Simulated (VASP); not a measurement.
All values below come from MS2 meta-GGA, VASP's PBE PAW potentials (set 64) (plane waves; VASP).

VASP ran on this input.

KPOINTS:
```
Automatic mesh
0
Gamma
7 7 4
0 0 0
```

### INCAR
```
ALGO  =  Normal
EDIFF  =  1E-7
EDIFFG  =  -0.01
ENCUT  =  520
IBRION  =  2
ISIF  =  4
ISMEAR  =  0
LASPH  =  .TRUE.
LCHARG  =  .FALSE.
LMAXMIX  =  4
LMIXTAU  =  .TRUE.
LREAL  =  .FALSE.
LWAVE  =  .FALSE.
METAGGA  =  MS2
NELM  =  100
NSW  =  30
PREC  =  Accurate
SIGMA  =  0.05
SYSTEM  =  ZrS2
```

**POSCAR**
```
ZrS2
1
    1.8732912477    -3.2446356411     0.0000000000
    1.8732912477     3.2446356411     0.0000000000
    0.0000000000     0.0000000000     6.2903471504
Zr S
1 2
Direct
  0.0000000000   0.0000000000   0.0000000000
  0.3333330000   0.6666670000   0.2342034906
  0.6666670000   0.3333330000   0.7657965094
```

POTCAR, in this order: Zr_sv S (PBE.64 set). Program: vasp_std.

The run wrote:

OSZICAR:
```
...
DAV:  43    -0.308249611825E+02   -0.20766E-06   -0.38095E-08   488   0.148E-03    0.110E-03
DAV:  44    -0.308249612552E+02   -0.72757E-07   -0.17692E-08   448   0.147E-03
   1 F= -.30824961E+02 E0= -.30824961E+02  d E =-.308250E+02
       N       E                     dE             d eps       ncg     rms          rms(c)
DAV:   1    -0.308097990502E+02    0.15162E-01   -0.31178E+00   896   0.102E+01    0.182E+00
DAV:   2    -0.308592218651E+02   -0.49423E-01   -0.15599E-01   928   0.288E+00    0.729E-01
DAV:   3    -0.308604809634E+02   -0.12591E-02   -0.59575E-03  1472   0.647E-01    0.464E-01
DAV:   4    -0.308596763228E+02    0.80464E-03   -0.48086E-03  1008   0.458E-01    0.146E-01
DAV:   5    -0.308600964318E+02   -0.42011E-03   -0.60562E-04   904   0.248E-01    0.396E-02
DAV:   6    -0.308598507228E+02    0.24571E-03   -0.30254E-04   960   0.165E-01    0.328E-02
DAV:   7    -0.308600915559E+02   -0.24083E-03   -0.18339E-04   896   0.149E-01    0.305E-02
DAV:   8    -0.308600930563E+02   -0.15003E-05   -0.10566E-05  1000   0.315E-02    0.121E-02
DAV:   9    -0.308600965062E+02   -0.34499E-05   -0.46531E-06  1096   0.183E-02    0.340E-03
DAV:  10    -0.308600944262E+02    0.20799E-05   -0.13067E-06   960   0.112E-02    0.989E-04
DAV:  11    -0.308600961060E+02   -0.16798E-05   -0.47064E-07   984   0.721E-03    0.786E-04
DAV:  12    -0.308600957724E+02    0.33366E-06   -0.12163E-07   688   0.372E-03    0.566E-04
DAV:  13    -0.308600957983E+02   -0.25899E-07   -0.28731E-08   472   0.177E-03
   2 F= -.30860096E+02 E0= -.30860096E+02  d E =-.351345E-01
       N       E                     dE             d eps       ncg     rms          rms(c)
DAV:   1    -0.308051458882E+02    0.54950E-01   -0.45214E+00   896   0.123E+01    0.225E+00
DAV:   2    -0.308754273804E+02   -0.70281E-01   -0.22537E-01   928   0.345E+00    0.897E-01
DAV:   3    -0.308771306542E+02   -0.17033E-02   -0.86406E-03  1472   0.779E-01    0.578E-01
DAV:   4    -0.308758861169E+02    0.12445E-02   -0.72051E-03   992   0.560E-01    0.173E-01
DAV:   5    -0.308765392147E+02   -0.65310E-03   -0.91176E-04   896   0.306E-01    0.481E-02
DAV:   6    -0.308761815203E+02    0.35769E-03   -0.43142E-04   944   0.195E-01    0.399E-02
DAV:   7    -0.308765318368E+02   -0.35032E-03   -0.26394E-04   904   0.177E-01    0.377E-02
DAV:   8    -0.308765352870E+02   -0.34502E-05   -0.15268E-05   992   0.370E-02    0.166E-02
DAV:   9    -0.308765388268E+02   -0.35399E-05   -0.75027E-06  1096   0.223E-02    0.397E-03
DAV:  10    -0.308765367791E+02    0.20478E-05   -0.19784E-06   960   0.139E-02    0.185E-03
DAV:  11    -0.308765386535E+02   -0.18745E-05   -0.86641E-07   928   0.101E-02    0.895E-04
DAV:  12    -0.308765381347E+02    0.51882E-06   -0.26393E-07   928   0.519E-03    0.594E-04
DAV:  13    -0.308765381675E+02   -0.32757E-07   -0.51830E-08   520   0.236E-03
   3 F= -.30876538E+02 E0= -.30876538E+02  d E =-.515769E-01
       N       E                     dE             d eps       ncg     rms          rms(c)
DAV:   1    -0.309120572077E+02   -0.35519E-01   -0.19131E+00   896   0.110E+01    0.120E+00
DAV:   2    -0.308829915644E+02    0.29066E-01   -0.10413E-01   952   0.247E+00    0.506E-01
DAV:   3    -0.308854539993E+02   -0.24624E-02   -0.15920E-02  1136   0.107E+00    0.330E-01
DAV:   4    -0.308817570817E+02    0.36969E-02   -0.60953E-03  1056   0.772E-01    0.144E-01
DAV:   5    -0.308844195881E+02   -0.26625E-02   -0.50360E-03   896   0.862E-01    0.693E-02
DAV:   6    -0.308848828865E+02   -0.46330E-03   -0.34970E-04   912   0.202E-01    0.270E-02
DAV:   7    -0.308849519778E+02   -0.69091E-04   -0.16784E-04   952   0.127E-01    0.122E-02
DAV:   8    -0.308849502558E+02    0.17220E-05   -0.46468E-05  1040   0.611E-02    0.858E-03
DAV:   9    -0.308849742544E+02   -0.23999E-04   -0.12806E-05   984   0.372E-02    0.767E-03
DAV:  10    -0.308849698670E+02    0.43874E-05   -0.17840E-06  1160   0.139E-02    0.436E-03
DAV:  11    -0.308849722718E+02   -0.24048E-05   -0.88288E-07   960   0.892E-03    0.154E-03
DAV:  12    -0.308849690439E+02    0.32280E-05   -0.13549E-07   664   0.425E-03    0.808E-04
DAV:  13    -0.308849697373E+02   -0.69340E-06   -0.25569E-08   488   0.157E-03    0.502E-04
DAV:  14    -0.308849692940E+02    0.44326E-06   -0.10046E-08   472   0.960E-04    0.397E-04
DAV:  15    -0.308849695107E+02   -0.21668E-06   -0.16008E-09   456   0.302E-04    0.334E-04
DAV:  16    -0.308849694788E+02    0.31871E-07   -0.53769E-10   472   0.168E-04
   4 F= -.30884969E+02 E0= -.30884969E+02  d E =-.843131E-02
       N       E                     dE             d eps       ncg     rms          rms(c)
DAV:   1    -0.309094088640E+02   -0.24439E-01   -0.15400E+00   896   0.986E+00    0.108E+00
DAV:   2    -0.308857891453E+02    0.23620E-01   -0.85127E-02   976   0.222E+00    0.455E-01
DAV:   3    -0.308877837127E+02   -0.19946E-02   -0.12505E-02  1160   0.951E-01    0.296E-01
DAV:   4    -0.308847863111E+02    0.29974E-02   -0.48899E-03  1080   0.687E-01    0.129E-01
DAV:   5    -0.308869414613E+02   -0.21552E-02   -0.39810E-03   896   0.769E-01    0.615E-02
DAV:   6    -0.308872900448E+02   -0.34858E-03   -0.27701E-04   912   0.181E-01    0.241E-02
DAV:   7    -0.308873424160E+02   -0.52371E-04   -0.13566E-04   904   0.114E-01    0.116E-02
DAV:   8    -0.308873425279E+02   -0.11193E-06   -0.38523E-05  1064   0.571E-02    0.761E-03
DAV:   9    -0.308873635535E+02   -0.21026E-04   -0.99942E-06  1008   0.324E-02    0.666E-03
DAV:  10    -0.308873596339E+02    0.39195E-05   -0.14986E-06  1152   0.126E-02    0.358E-03
DAV:  11    -0.308873615000E+02   -0.18661E-05   -0.60856E-07   976   0.770E-03    0.125E-03
DAV:  12    -0.308873581902E+02    0.33098E-05   -0.10838E-07   616   0.396E-03    0.716E-04
DAV:  13    -0.308873595007E+02   -0.13105E-05   -0.22343E-08   472   0.150E-03    0.451E-04
DAV:  14    -0.308873587740E+02    0.72663E-06   -0.67958E-09   472   0.879E-04    0.361E-04
DAV:  15    -0.308873589220E+02   -0.14793E-06   -0.97572E-10   456   0.234E-04    0.322E-04
DAV:  16    -0.308873589215E+02    0.50591E-09   -0.31524E-10   472   0.113E-04
   5 F= -.30887359E+02 E0= -.30887359E+02  d E =-.108208E-01
       N       E                     dE             d eps       ncg     rms          rms(c)
DAV:   1    -0.308873977400E+02   -0.38818E-04   -0.27127E-03   896   0.415E-01    0.439E-02
DAV:   2    -0.308873584002E+02    0.39340E-04   -0.14623E-04   976   0.932E-02    0.191E-02
DAV:   3    -0.308873593848E+02   -0.98461E-06   -0.23393E-05  1168   0.406E-02    0.124E-02
DAV:   4    -0.308873577828E+02    0.16020E-05   -0.87829E-06  1024   0.293E-02    0.559E-03
DAV:   5    -0.308873564124E+02    0.13705E-05   -0.74895E-06   896   0.330E-02    0.270E-03
DAV:   6    -0.308873593137E+02   -0.29014E-05   -0.52223E-07   896   0.775E-03    0.118E-03
DAV:   7    -0.308873593631E+02   -0.49399E-07   -0.24878E-07   920   0.482E-03
   6 F= -.30887359E+02 E0= -.30887359E+02  d E =-.108212E-01
       N       E                     dE             d eps       ncg     rms          rms(c)
DAV:   1    -0.308873128171E+02    0.46497E-04   -0.47325E-03   896   0.393E-01    0.638E-02
DAV:   2    -0.308873827074E+02   -0.69890E-04   -0.22944E-04   944   0.113E-01    0.273E-02
DAV:   3    -0.308873863173E+02   -0.36099E-05   -0.94015E-06  1424   0.255E-02    0.174E-02
DAV:   4    -0.308873853832E+02    0.93420E-06   -0.57998E-06  1088   0.155E-02    0.563E-03
DAV:   5    -0.308873862230E+02   -0.83988E-06   -0.63742E-07   912   0.860E-03    0.140E-03
DAV:   6    -0.308873859443E+02    0.27877E-06   -0.14203E-07   584   0.426E-03    0.116E-03
DAV:   7    -0.308873863105E+02   -0.36619E-06   -0.14942E-07   672   0.399E-03    0.839E-04
DAV:   8    -0.308873861046E+02    0.20587E-06   -0.46665E-08   448   0.249E-03    0.226E-04
DAV:   9    -0.308873862782E+02   -0.17358E-06   -0.14000E-08   448   0.132E-03    0.192E-04
DAV:  10    -0.308873862089E+02    0.69233E-07   -0.19612E-09   448   0.391E-04
   7 F= -.30887386E+02 E0= -.30887386E+02  d E =-.268458E-04
```

OUTCAR:
```
------------------------ aborting loop because EDIFF is reached ----------------------------------------
  FORCE on cell =-STRESS in cart. coord.  units (eV):
  Direction    XX          YY          ZZ          XY          YZ          ZX
  --------------------------------------------------------------------------------------
  Total       -0.1675554     -0.1675554     -0.1603555      0.0000000      0.0000000      0.0000000
  in kB       -3.5106963     -3.5106964     -3.3598399      0.0000000      0.0000000      0.0000000
  external PRESSURE =      -3.4604109 kB  Pullay stress =       0.0000000 kB
  volume of cell :       76.47
      direct lattice vectors                 reciprocal lattice vectors
     1.841614995 -3.189770756 -0.000000000     0.271500830 -0.156751077 -0.000000000
     1.841614995  3.189770756 -0.000000000     0.271500830  0.156751077  0.000000000
    -0.000000000 -0.000000000  6.508599338     0.000000000  0.000000000  0.153642888
 POSITION                                       TOTAL-FORCE (eV/Angst)
 -----------------------------------------------------------------------------------
      0.00000      0.00000      0.00000         0.000000      0.000000      0.000000
      1.84161      1.06326      1.44224        -0.000000     -0.000000     -0.003613
      1.84161     -1.06326      5.06636        -0.000000      0.000000      0.003613
 -----------------------------------------------------------------------------------
    total drift:                                0.000000     -0.000000      0.000000
  FREE ENERGIE OF THE ION-ELECTRON SYSTEM (eV)
  ---------------------------------------------------
  free  energy   TOTEN  =       -30.8873862089 eV

  energy  without entropy=      -30.8873862089  energy(sigma->0) =      -30.88738621

 reached required accuracy - stopping structural energy minimisation
```
(Selected blocks of OUTCAR.)

### CONTCAR
```
ZrS2
   1.00000000000000
     1.8416149952769982   -3.1897707561910931   -0.0000000000000000
     1.8416149952769982    3.1897707561910931   -0.0000000000000000
    -0.0000000000000000   -0.0000000000000000    6.5085993380376026
  Zr              S
     1     2
Direct
     0.0000000000000000    0.0000000000000000    0.0000000000000000
     0.3333330000000032    0.6666669999999968    0.2215895819748546
     0.6666669999999968    0.3333330000000032    0.7784104180251453
```

The compound is ZrS2 in the 1T layered structure. This cell is one point of a volume scan, at 1.06 of the reference volume. Symmetry was kept, so distortions that lower it aren't found.
